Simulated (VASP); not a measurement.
The system is CuF.

```xyz
2
Lattice="2.7385 0.0000 0.0000 0.0000 2.7385 0.0000 0.0000 0.0000 2.7385" Properties=species:S:1:pos:R:3 pbc="T T T"
Cu    0.0000    0.0000    0.0000
F     1.3692    1.3692    1.3692
```

The cell was built by a generator and needn't be a form met in nature.

Program: VASP 6.6.1. Alike in all runs: task single point; potentials or basis VASP PAW PBE potentials, release 64 (Cu, F); no spin polarisation; cell as given; cutoff (eV) 520; smearing fermi-dirac 0.02 eV; the mesh is coarse, so values aren't converged. Hardware: 1 thread of Intel(R) Xeon(R) 6975P-C (Granite Rapids) (shared host).

Q: Order these runs on this cell by their wall time, lowest first.
A. level HSE06; k mesh 4 × 4 × 4; exchange at q = 0 truncated; grid for exact exchange (PRECFOCK) Normal; screening parameter 0.2079 1/A
B. level r2SCAN; k mesh 6 × 6 × 6
C. level PBE; k mesh 6 × 6 × 6

A: C (3.8 s), B (11 s), A (320 s).

Caveats: all runs use coarse meshes; the run has no spin polarisation.
